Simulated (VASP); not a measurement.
Method: PBE GGA, VASP's PBE PAW potentials (set 64) (plane waves; VASP).

VASP ran on this input.

POSCAR:
```
Pt, (111) planes slid
2.7718590
  1.0000000000   0.0000000000   0.0000000000
 -0.4999998196   0.8660252921   0.0000000000
  0.0624999324   0.0360844473   7.3484679416
Pt
9
Direct
 -0.0000080000  -0.0000040000   0.0001000000
  0.6573990000   0.3287000000   0.1112110000
  0.3148060000   0.6574030000   0.2223220000
 -0.0277860000  -0.0138930000   0.3334330000
  0.6296210000   0.3148110000   0.4445440000
  0.2870290000   0.6435140000   0.5556560000
 -0.0555640000  -0.0277820000   0.6667670000
  0.6018440000   0.3009220000   0.7778780000
  0.2592510000   0.6296250000   0.8889890000
```

File KPOINTS:
```
kpoints
0
G
 14 14 2
```

INCAR:
```
SYSTEM = Pt, (111) planes slid
PREC = Normal; ENCUT = 400; LREAL = Auto
LASPH = .TRUE.; SYMPREC = 1E-4
EDIFF = 1E-5; NELM = 100; NELMIN = 4
ALGO = Normal; LMAXMIX = 6
ISMEAR = 1; SIGMA = 0.1
GGA = PE
IBRION = 2; NSW = 0; ISIF = 2
EDIFFG = -0.03
LWAVE = .TRUE.; LCHARG = .FALSE.
```

POTCAR, in this order: Pt (PBE.64 set). Program: vasp_std.

The resulting files:

### OUTCAR
```
 ion  position               nearest neighbor table
   1  1.000  1.000  0.000-   9 2.72   9 2.72   2 2.77   2 2.77   2 2.77   9 2.89
   2  0.657  0.329  0.111-   1 2.77   1 2.77   3 2.77   3 2.77   3 2.77   1 2.77
   3  0.315  0.657  0.222-   4 2.77   2 2.77   4 2.77   2 2.77   2 2.77   4 2.77
   4  0.972  0.986  0.333-   3 2.77   5 2.77   5 2.77   3 2.77   3 2.77   5 2.77
   5  0.630  0.315  0.445-   4 2.77   4 2.77   4 2.77   6 2.77   6 2.77   6 2.77
   6  0.287  0.644  0.556-   7 2.77   7 2.77   7 2.77   5 2.77   5 2.77   5 2.77
   7  0.944  0.972  0.667-   8 2.77   6 2.77   6 2.77   8 2.77   8 2.77   6 2.77
   8  0.602  0.301  0.778-   7 2.77   9 2.77   7 2.77   9 2.77   9 2.77   7 2.77
   9  0.259  0.630  0.889-   1 2.72   1 2.72   8 2.77   8 2.77   8 2.77   1 2.89
  LATTYP: Found a base centered monoclinic cell.
 ALAT       =     4.8010008976
 B/A-ratio  =     0.5773501278
 C/A-ratio  =     4.2428442959
 COS(beta)  =    -0.0098204515
 Subroutine PRICEL returns:
 Original cell was already a primitive cell.
 Subroutine GETGRP returns: Found  4 space group operations
The static configuration has the point symmetry C_1h.
 The point group associated with its full space group is C_2h.
The dynamic configuration has the point symmetry C_1h.
 Subroutine INISYM returns: Found  4 space group operations
 Subroutine IBZKPT returns following result:
 Found    114 irreducible k-points:

 Following reciprocal coordinates:
            Coordinates               Weight
  0.000000  0.000000  0.000000      1.000000
  0.071429  0.000000  0.000000      2.000000
  0.142857  0.000000 -0.000000      2.000000
  0.214286  0.000000  0.000000      2.000000
  0.285714  0.000000  0.000000      2.000000
  0.357143  0.000000  0.000000      2.000000
  0.428571  0.000000  0.000000      2.000000
  0.500000  0.000000 -0.000000      1.000000
  0.000000  0.071429  0.000000      4.000000
  0.071429  0.071429  0.000000      4.000000
  0.142857  0.071429  0.000000      4.000000
  0.214286  0.071429  0.000000      4.000000
  0.285714  0.071429  0.000000      4.000000
  0.357143  0.071429  0.000000      4.000000
  0.428571  0.071429 -0.000000      4.000000
  0.000000  0.142857  0.000000      4.000000
  0.071429  0.142857 -0.000000      4.000000
  0.142857  0.142857  0.000000      4.000000
  0.214286  0.142857  0.000000      4.000000
  0.285714  0.142857  0.000000      4.000000
  0.357143  0.142857  0.000000      4.000000
  0.428571  0.142857  0.000000      2.000000
 -0.071429  0.142857  0.000000      2.000000
  0.000000  0.214286  0.000000      4.000000
  0.071429  0.214286  0.000000      4.000000
  0.142857  0.214286  0.000000      4.000000
  0.214286  0.214286  0.000000      4.000000
  0.285714  0.214286  0.000000      4.000000
  0.357143  0.214286  0.000000      4.000000
 -0.142857  0.214286  0.000000      4.000000
  0.000000  0.285714  0.000000      4.000000
  0.071429  0.285714  0.000000      4.000000
  0.142857  0.285714  0.000000      4.000000
  0.214286  0.285714 -0.000000      4.000000
  0.285714  0.285714  0.000000      4.000000
  0.357143  0.285714  0.000000      2.000000
 -0.214286  0.285714  0.000000      4.000000
 -0.142857  0.285714  0.000000      2.000000
  0.000000  0.357143  0.000000      4.000000
  0.071429  0.357143  0.000000      4.000000
   k-points           NKPTS =    114   k-points in BZ     NKDIM =    114   number of bands    NBANDS=     54
   number of dos      NEDOS =    301   number of ions     NIONS =      9
   total plane-waves  NPLWV =  19600
   dimension x,y,z NGX =    14 NGY =   14 NGZ =  100
   dimension x,y,z NGXF=    28 NGYF=   28 NGZF=  200
   ions per type =               9
   PREC   = normal    normal or accurate (medium, high low for compatibility)
   ISTART =      0    job   : 0-new  1-cont  2-samecut
...
```

OSZICAR:
```
       N       E                     dE             d eps       ncg     rms          rms(c)
DAV:   1     0.506542740857E+03    0.50654E+03   -0.39374E+04 12536   0.130E+03
DAV:   2    -0.383149821246E+02   -0.54486E+03   -0.51924E+03 13746   0.313E+02
DAV:   3    -0.577961665237E+02   -0.19481E+02   -0.18476E+02 13896   0.553E+01
DAV:   4    -0.581247820468E+02   -0.32862E+00   -0.32689E+00 13372   0.702E+00
DAV:   5    -0.581315216712E+02   -0.67396E-02   -0.67380E-02 13684   0.924E-01    0.389E+01
DAV:   6    -0.551324077777E+02    0.29991E+01   -0.65385E+00 12636   0.127E+01    0.206E+01
DAV:   7    -0.547978805946E+02    0.33453E+00   -0.19340E+00 13448   0.665E+00    0.504E+00
DAV:   8    -0.586522846985E+02   -0.38544E+01   -0.92855E+00 16040   0.204E+01    0.197E+01
DAV:   9    -0.548273763471E+02    0.38249E+01   -0.86322E+00 16598   0.176E+01    0.434E+00
DAV:  10    -0.547515598909E+02    0.75816E-01   -0.74895E-01 13604   0.416E+00    0.216E+00
DAV:  11    -0.547427045724E+02    0.88553E-02   -0.78003E-02 13340   0.159E+00    0.109E+00
DAV:  12    -0.547381401583E+02    0.45644E-02   -0.10647E-02 13256   0.630E-01    0.291E-01
DAV:  13    -0.547379673678E+02    0.17279E-03   -0.24518E-03 13846   0.254E-01    0.210E-01
DAV:  14    -0.547379300876E+02    0.37280E-04   -0.62370E-04 13236   0.147E-01    0.141E-01
DAV:  15    -0.547378338180E+02    0.96270E-04   -0.40086E-04 13454   0.117E-01    0.414E-02
DAV:  16    -0.547378414479E+02   -0.76299E-05   -0.32035E-05  7588   0.310E-02
   1 F= -.54737841E+02 E0= -.54736540E+02  d E =-.390381E-02
```

### OUTCAR
```
------------------------ aborting loop because EDIFF is reached ----------------------------------------
  FORCE on cell =-STRESS in cart. coord.  units (eV):
  Direction    XX          YY          ZZ          XY          YZ          ZX
  --------------------------------------------------------------------------------------
  Total        8.1219687      8.2347868      8.6527437     -0.0977035     -0.1654261     -0.2865270
  in kB       96.0132363     97.3469075    102.2877533     -1.1549941     -1.9555722     -3.3871577
  external PRESSURE =      98.5492991 kB  Pullay stress =       0.0000000 kB
  volume of cell :      135.53
      direct lattice vectors                 reciprocal lattice vectors
     2.771859000  0.000000000  0.000000000     0.360768712  0.208289864 -0.004091199
    -1.385929000  2.400500000  0.000000000     0.000000000  0.416579879 -0.002045604
     0.173241000  0.100021000 20.368917000     0.000000000  0.000000000  0.049094412
 POSITION                                       TOTAL-FORCE (eV/Angst)
 -----------------------------------------------------------------------------------
      1.38593      2.40050      0.00204        -0.177935     -0.102731      0.072517
      1.38593      0.80017      2.26525         0.039113      0.022582      0.016997
     -0.00000      1.60033      4.52846        -0.002735     -0.001579     -0.005675
      1.38593      2.40050      6.79167        -0.016662     -0.009620      0.002570
      1.38593      0.80017      9.05488        -0.000000     -0.000000      0.000000
      0.00000      1.60033     11.31811         0.016662      0.009620     -0.002570
      1.38593      2.40050     13.58132         0.002735      0.001579      0.005675
      1.38593      0.80017     15.84453        -0.039113     -0.022582     -0.016997
      0.00000      1.60033     18.10774         0.177935      0.102731     -0.072517
 -----------------------------------------------------------------------------------
    total drift:                                0.001152      0.000661      0.001371
  FREE ENERGIE OF THE ION-ELECTRON SYSTEM (eV)
  ---------------------------------------------------
  free  energy   TOTEN  =       -54.7378414479 eV

  energy  without entropy=      -54.7339376368  energy(sigma->0) =      -54.73654018
```
(Selected blocks of OUTCAR.)

The cell is a supercell, built from Pt (fcc). VASP warned that the highest band is occupied, so more bands are needed.
